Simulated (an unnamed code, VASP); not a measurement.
# Cross-check of ZrS2 (twisted 1T-ZrS2 monolayer on bilayer, 38.21 deg) between VASP and the unnamed code, part 2 of 2

Wanted: the spread between two codes on one cell, functional and k mesh. The cell is taken from a series of runs on this material, whose earlier steps may have relaxed, scaled, displaced or heated it; both programs get it as it stands.

VASP 6.6.1 and the unnamed code.

So far: Set-up; VASP: single point, r2SCAN with D3(BJ).

## (3) the unnamed code: single point, r2SCAN with D3(BJ)

Level of this step: the unnamed code beside VASP: Kohn-Sham DFT, plane waves, r2SCAN with D3(BJ) (unnamed code).

The unnamed code runs on its default PAW (the set named soft_2) files.

The same cell, functional, mesh and smearing now go to the unnamed code, which takes its cutoff from its data sets.

File input.yaml:

```yaml
crystal:
  lattice:
    - [9.6834, 0.0, 0.0]
    - [-4.8417, 8.38607, 0.0]
    - [0.0, 0.0, 27.09]
  atoms:
    - { symbol: Zr, position: [0.99994, 0.00064, 0.27535] }
    - { symbol: S, position: [0.18859, 0.23673, 0.3296] }
    - { symbol: S, position: [0.23809, 0.04884, 0.22178] }
    - { symbol: Zr, position: [0.14211, 0.42934, 0.27499] }
    - { symbol: S, position: [0.33537, 0.66739, 0.33014] }
    - { symbol: S, position: [0.37801, 0.4747, 0.22136] }
    - { symbol: Zr, position: [0.28585, 0.85651, 0.27491] }
    - { symbol: S, position: [0.47693, 0.0966, 0.32961] }
    - { symbol: S, position: [0.52229, 0.90536, 0.22185] }
    - { symbol: Zr, position: [0.43, 0.28483, 0.27586] }
    - { symbol: S, position: [0.61923, 0.52419, 0.32986] }
    - { symbol: S, position: [0.66562, 0.33293, 0.22126] }
    - { symbol: Zr, position: [0.57066, 0.71278, 0.27527] }
    - { symbol: S, position: [0.76345, 0.95247, 0.32911] }
    - { symbol: S, position: [0.80947, 0.76228, 0.22162] }
    - { symbol: Zr, position: [0.71201, 0.14202, 0.27559] }
    - { symbol: S, position: [0.90362, 0.37986, 0.32934] }
    - { symbol: S, position: [0.95093, 0.19008, 0.22228] }
    - { symbol: Zr, position: [0.85676, 0.57094, 0.27532] }
    - { symbol: S, position: [0.04647, 0.80849, 0.32947] }
    - { symbol: S, position: [0.09494, 0.61991, 0.22082] }
    - { symbol: Zr, position: [0.19012, 0.23789, 0.49766] }
    - { symbol: S, position: [0.37967, 0.47523, 0.55216] }
    - { symbol: S, position: [0.42828, 0.28518, 0.44478] }
    - { symbol: Zr, position: [0.33389, 0.6668, 0.49754] }
    - { symbol: S, position: [0.52441, 0.90329, 0.55171] }
    - { symbol: S, position: [0.56909, 0.71533, 0.44383] }
    - { symbol: Zr, position: [0.47555, 0.09356, 0.49802] }
    - { symbol: S, position: [0.66659, 0.33367, 0.55156] }
    - { symbol: S, position: [0.71505, 0.14239, 0.44337] }
    - { symbol: Zr, position: [0.61962, 0.52202, 0.49839] }
    - { symbol: S, position: [0.80933, 0.76158, 0.55187] }
    - { symbol: S, position: [0.85895, 0.57288, 0.44364] }
    - { symbol: Zr, position: [0.76251, 0.95209, 0.49814] }
    - { symbol: S, position: [0.95386, 0.19126, 0.5508] }
    - { symbol: S, position: [0.99718, 0.99815, 0.44448] }
    - { symbol: Zr, position: [0.9041, 0.37986, 0.49814] }
    - { symbol: S, position: [0.0968, 0.61974, 0.5522] }
    - { symbol: S, position: [0.13974, 0.42661, 0.44337] }
    - { symbol: Zr, position: [0.04743, 0.81059, 0.49843] }
    - { symbol: S, position: [0.23935, 0.04896, 0.55189] }
    - { symbol: S, position: [0.28572, 0.85823, 0.4443] }
    - { symbol: Zr, position: [0.85624, 0.28675, 0.72456] }
    - { symbol: S, position: [0.62154, 0.09596, 0.7787] }
    - { symbol: S, position: [0.66837, 0.33427, 0.67044] }
    - { symbol: Zr, position: [0.71392, 0.56971, 0.72477] }
    - { symbol: S, position: [0.47532, 0.38259, 0.77843] }
    - { symbol: S, position: [0.52175, 0.61786, 0.67049] }
    - { symbol: Zr, position: [0.42845, 0.14321, 0.72484] }
    - { symbol: S, position: [0.18927, 0.95207, 0.77809] }
    - { symbol: S, position: [0.23733, 0.18916, 0.67066] }
    - { symbol: Zr, position: [0.57205, 0.85743, 0.72479] }
    - { symbol: S, position: [0.33208, 0.66598, 0.77897] }
    - { symbol: S, position: [0.38083, 0.90535, 0.67058] }
    - { symbol: Zr, position: [0.2859, 0.42899, 0.72449] }
    - { symbol: S, position: [0.04894, 0.23851, 0.77865] }
    - { symbol: S, position: [0.09528, 0.47598, 0.67106] }
    - { symbol: Zr, position: [0.99989, 0.0007, 0.72441] }
    - { symbol: S, position: [0.76422, 0.81095, 0.77813] }
    - { symbol: S, position: [0.80905, 0.04717, 0.67075] }
    - { symbol: Zr, position: [0.14392, 0.71502, 0.72402] }
    - { symbol: S, position: [0.90681, 0.52401, 0.779] }
    - { symbol: S, position: [0.95148, 0.76115, 0.67028] }
kpoints:
  mp_grid: { grid: [3, 3, 1] }
hamiltonian:
  xc: r2scan
  dispersion: d3bj
scf:
  occupations: { method: gaussian, width: 0.05 }
output:
  forces: true
```

Command:

```bash
$ dft run input.yaml --threads 16 --pin off --max-ram 31232MiB --backend cpu --events-out ev --progress --plain --runs-dir out
```

Numbers of over 12 decimals in the logs are rounded to 6 here.

Log:

```text
Warning: the engine holds no damping parameters fitted to this dispersion correction and functional, so the run takes those fitted to r2scan beside the three-body term, which d3bj leaves out (hamiltonian.dispersion, under Limitations)
Engine: dft, x86_64-unknown-linux-gnu
Pseudopotentials: kind: paw
Pseudopotential: Zr, paw, valence charge 12, recommended cutoff 500 eV (meta_gga), Zr.paw
Pseudopotential: S, paw, valence charge 6, recommended cutoff 500 eV (meta_gga), S.paw
Functional definition: r2SCAN
  parameter k0 = 0.174
  parameter k1 = 0.065
  parameter a1 = 4.9479
  exchange = r2scan_x(k0 = k0, k1 = k1, a1 = a1)
  correlation = r2scan_c
Crystal: 63 atoms, lattice volume = 2199.862 Å³
Basis set: ecut = 500 eV, 55929 PW (Γ), exchange–correlation on 288×288×800 points (64 copies of the dense FFT grid, shifted against one another)
Bands: 315, of which v1, the nominal top of the filled ones, is band 252 counted from 1 (251 counted from 0)
Symmetry: 1 space group operations
Space group: P1 (ITA 1), of the structure as read, at distance tolerance 1.3e-4 Å
k-points: 5 of 9 (time reversal used)
Non-local potential: Zr, projectors of the file, l = 0: 3, l = 1: 2, l = 2: 2, l = 3: 2
Non-local potential: S, projectors of the file, l = 0: 2, l = 1: 2, l = 2: 2
PAW form: soft (Blöchl's): semilocal exchange-correlation on the pseudo side does not see the compensation charge
PAW frozen core: Zr, regenerated for the run's functional (the file was generated under x = pbe(κ = 0.804, μ = 0.219515), c = pbe(β = 0.066725))
PAW frozen core: S, regenerated for the run's functional (the file was generated under x = pbe(κ = 0.804, μ = 0.219515), c = pbe(β = 0.066725))
PAW one-centre angular grid: Zr, 590 points (default); XC on 160 Gauss nodes
PAW one-centre angular grid: S, 302 points (default); XC on 160 Gauss nodes
Initial density: superposition of atomic densities (neutral atoms: chi_scale 0, normalization atom), corrected by the library's trained network
Initial wavefunctions: pseudopotential atomic-orbital guess
Functional: x = r2scan, c = r2scan; τ floored in thin density (d = 2e-4 eV/Å³)
SCF iter   1: F=—  HF=-126260.334355 eV  |F-HF|=—  |Δ(HF+E_count)|=         —  Δρ=6.21e-3  dr2=1.89e0  dr2_τ=7.42e-1  ethr=1.77e-3  ⟨swp⟩=7.0  Hψ=6769  notcnv=0  defer=44
preconditioner: auto → Resta (q_TF=auto, 2.134 Å⁻¹)  ε∞=4.4  [insulator: Δε(μ)=1.492 eV  Ē_g=7.874 eV  σ=0.050 eV  W_gap=1.00  n_scr=372 (ndim 8)  ℏωp=14.5 eV  f_vac=0.338  D(μ)=0.00/eV (n_scr^D=0)  ε∞_Penn≈4.4  vacuum switching on, ρ_ref=4.5e-3 e/Å³]
SCF iter   2: F=—  HF=-126260.724197 eV  |F-HF|=—  |Δ(HF+E_count)|=   3.90e-1  Δρ=2.78e-3  dr2=1.35e-1  dr2_τ=3.81e-2  ethr=3.76e-4  ⟨swp⟩=4.0  Hψ=3074  notcnv=0  defer=258
SCF iter   3: F=—  HF=-126260.729407 eV  |F-HF|=—  |Δ(HF+E_count)|=   5.21e-3  Δρ=1.17e-3  dr2=2.52e-2  dr2_τ=1.15e-3  ethr=2.69e-5  ⟨swp⟩=3.0  Hψ=2762  notcnv=0  defer=143
automatic band count: iteration 3 solves 292 bands in place of 315: the levels show a gap, and the empty bands left out lie too high to hold charge; the band table lists the bands solved (type scf.n_extra_bands for more)
SCF iter   4: F=—  HF=-126260.732547 eV  |F-HF|=—  |Δ(HF+E_count)|=   3.14e-3  Δρ=1.87e-4  dr2=2.73e-3  dr2_τ=1.17e-4  ethr=4.99e-6  ⟨swp⟩=2.0  Hψ=1926  notcnv=0  defer=143
SCF iter   5: F=—  HF=-126260.732862 eV  |F-HF|=—  |Δ(HF+E_count)|=   3.14e-4  Δρ=8.66e-5  dr2=6.91e-4  dr2_τ=1.99e-5  ethr=5.42e-7  ⟨swp⟩=2.0  Hψ=1940  notcnv=0  defer=143
SCF iter   6: F=—  HF=-126260.733087 eV  |F-HF|=—  |Δ(HF+E_count)|=   2.25e-4  Δρ=3.58e-5  dr2=9.70e-5  dr2_τ=1.37e-6  ethr=1.37e-7  ⟨swp⟩=2.0  Hψ=1946  notcnv=0  defer=143
SCF iter   7: F=—  HF=-126260.733371 eV  |F-HF|=—  |Δ(HF+E_count)|=   2.85e-4  Δρ=1.04e-5  dr2=1.01e-5  dr2_τ=3.81e-7  ethr=1.92e-8  ⟨swp⟩=2.0  Hψ=2181  notcnv=0  defer=143
SCF iter   8: F=—  HF=-126260.733379 eV  |F-HF|=—  |Δ(HF+E_count)|=   7.58e-6  Δρ=4.05e-6  dr2=1.17e-6  dr2_τ=5.79e-8  ethr=2.01e-9  ⟨swp⟩=2.0  Hψ=1963  notcnv=0  defer=143
SCF iter   9: F=-126260.733380 eV  HF=-126260.733380 eV  |F-HF|=4.97e-8  |Δ(HF+E_count)|=   1.11e-6  Δρ=1.22e-6  dr2=8.25e-8  dr2_τ=4.25e-9  ethr=1.98e-11  ⟨swp⟩=4.0  Hψ=6646  notcnv=0
SCF 1 converged in 9 iterations: F = -126260.733380 eV  dr2 = 8.25e-8
  greatest PAW one-centre occupation: 0.989 electrons in one spin orbital (limit 2), on the Zr atom at site 33 (counted from 0), in its partial waves of l = 1
SCF converged after 9 iterations
Free energy (F): -126260.733380 eV
Harris-Foulkes:  -126260.733380 eV  (|F-HF|=4.97e-8)
Internal energy: -126260.733380 eV  (E = F + TS)
E sigma→0 (E₀):  -126260.733380 eV
Fermi energy:    2.735355 eV
--- Per-component energies (eV) ---
  E_band       = -6186.119827
  E_kinetic    = 11449.274629
  E_local      = -183262.572189  (includes V_loc(G=0)·N_el)
  E_nonlocal   = 2804.392299
  E_hartree    = 86341.498169
  E_xc         = -7143.294597
  E_vxc        = -8423.618009  (∫ρ·V_xc dr)
  E_paw        = -87968.655507  (= ΣΔE_a)
  E_vpaw       = -1884.119792  (= ΣTr[D̂ρ^β])
  E_aug_tail   = 0.000245  (compensation charges beyond the density's cutoff)
  E_vtau       = 447.441815  (kinetic-family band-sum trace: ∫τ·v_τ [+ j·A + Jᵃ·Aᵃ] dr)
  E_ewald      = 51535.409303
  E_disp       = -8.715954  (pairwise vdW)
  E_core_change = -8.069778  (= ΣΔE_core)
  E_smearing   = -0.000000  (= −TS)
  E_closure    = 0.000000  (closes the sum)
  Σ components = -126260.733380   (vs F -126260.733380, Δ=0.00e0)
--- Forces (eV/Å), atoms counted from 1 ---
  atom   1  Zr     0.05279062    -0.03644604     0.13524859
  atom   2  S      0.05617175     0.13637175    -0.27096418
  atom   3  S      0.08907275    -0.04271157     0.11127293
  atom   4  Zr     0.11769430    -0.08180310     0.21958646
  atom   5  S     -0.15245004    -0.02824805    -0.41385929
  atom   6  S      0.14143210     0.07192659     0.22399713
  atom   7  Zr    -0.15422354    -0.03904760     0.22913831
  atom   8  S     -0.05034328    -0.12809343    -0.14070664
  atom   9  S      0.10115344    -0.06772598     0.03622691
  atom  10  Zr    -0.30029312     0.07892254     0.04088449
  atom  11  S     -0.00743682    -0.01286525    -0.29983462
  atom  12  S      0.01350079     0.00383004     0.17700217
  atom  13  Zr     0.00755889     0.01694809     0.07985524
  atom  14  S     -0.17985767    -0.05391339    -0.15957820
  atom  15  S     -0.01933562    -0.08050646     0.09988369
  atom  16  Zr     0.20603876     0.05290966     0.09346066
  atom  17  S     -0.01641235     0.08974808    -0.21521476
  atom  18  S     -0.00396926     0.05039399    -0.03767532
  atom  19  Zr    -0.00561739     0.08476067     0.10177833
  atom  20  S      0.08501039     0.00748477    -0.27494448
  atom  21  S      0.01740464    -0.02198865     0.25617480
  atom  22  Zr     0.02941885     0.13307658    -0.06317404
  atom  23  S      0.01779182     0.00861865    -0.30634476
  atom  24  S      0.03793461     0.03167731     0.00412298
[...]
atom  56  S     -0.08874284    -0.03180032    -0.22645858
  atom  57  S      0.00049439    -0.02699195     0.02210613
  atom  58  Zr     0.00537012    -0.00724943    -0.06206718
  atom  59  S     -0.10369951    -0.13602680    -0.08623904
  atom  60  S     -0.05837463     0.00650869     0.12193409
  atom  61  Zr    -0.08673415    -0.03485916     0.03637522
  atom  62  S     -0.13907759     0.01834152    -0.27204751
  atom  63  S      0.04570513    -0.02158813     0.26087708
  max |Σ_I F_I| component: 6.13e-5 eV/Å
```

Wall time 74 s (16 threads of AMD EPYC 7R43 (Zen 3), shared host); peak memory 19 GiB.

## (4) Side by side

Known differences besides the potentials themselves: VASP keeps PBE cores, the unnamed code makes them for the functional; the cutoff is 500 eV in the unnamed code and 440 eV in VASP (PREC = Accurate, projectors in real space). Total energies have different zeros and are not compared.

Compared:

| quantity | unnamed code | VASP | difference |
| --- | --- | --- | --- |
| gap on the k mesh (eV) | 1.395 | 1.393 | +0.002 |

Forces on 10 of the 63 atoms, those with the largest forces and the largest differences (eV/Å; atoms numbered as in POSCAR):

```
atom         unnamed x, y, z            VASP x, y, z
 Zr2    0.118, -0.082, 0.220    0.121, -0.085, 0.225
 Zr4    -0.300, 0.079, 0.041    -0.307, 0.080, 0.042
Zr15    0.242, -0.035, 0.071    0.248, -0.039, 0.072
Zr21   -0.087, -0.035, 0.036   -0.092, -0.039, 0.036
 S24  -0.152, -0.028, -0.414  -0.153, -0.029, -0.412
 S39    0.233, -0.111, 0.250    0.234, -0.112, 0.247
 S41    -0.081, 0.006, 0.378    -0.080, 0.005, 0.376
 S43   -0.094, -0.046, 0.359   -0.094, -0.046, 0.356
 S47     0.116, 0.099, 0.302     0.117, 0.101, 0.300
 S51   -0.110, -0.061, 0.369   -0.110, -0.061, 0.368
```

The forces differ by 2.0 meV/Å r.m.s., which is 1.5 % of the r.m.s. force of 0.134 eV/Å (both taken over all components). A gap on the mesh is an upper bound, since the band edges may lie between its points. Where the cell holds vacuum, a pressure given here is an average over it and none of the material.

## (5) Outcome

```json
{
  "r.m.s. force difference (single point, r2SCAN with D3(BJ))": "2.0 meV/Å"
}
```

**Reading.** The r.m.s. force difference is 2.0 meV/Å (single point, r2SCAN with D3(BJ)), within the 12 meV/Å picked in this series as the mark of a large difference. Such differences can come from data sets, numerical settings and the points named under the comparisons, not from the functional's error against experiment.

[Lines on the potential files, build, host, timing and source positions are cut from VASP's logs without a mark.]

[Logs are printed without paths, hosts, clocks, repeated set-up lines and the standing remarks that a program may print on its own settings, such as how far it seeks lower states.]

[Hosts, paths, dates, database ids (printed as entryN), source tags and the programs' standing remarks are cut or masked in the printed files.]

[VASP runs that did not converge can be left out without a line of their own.]
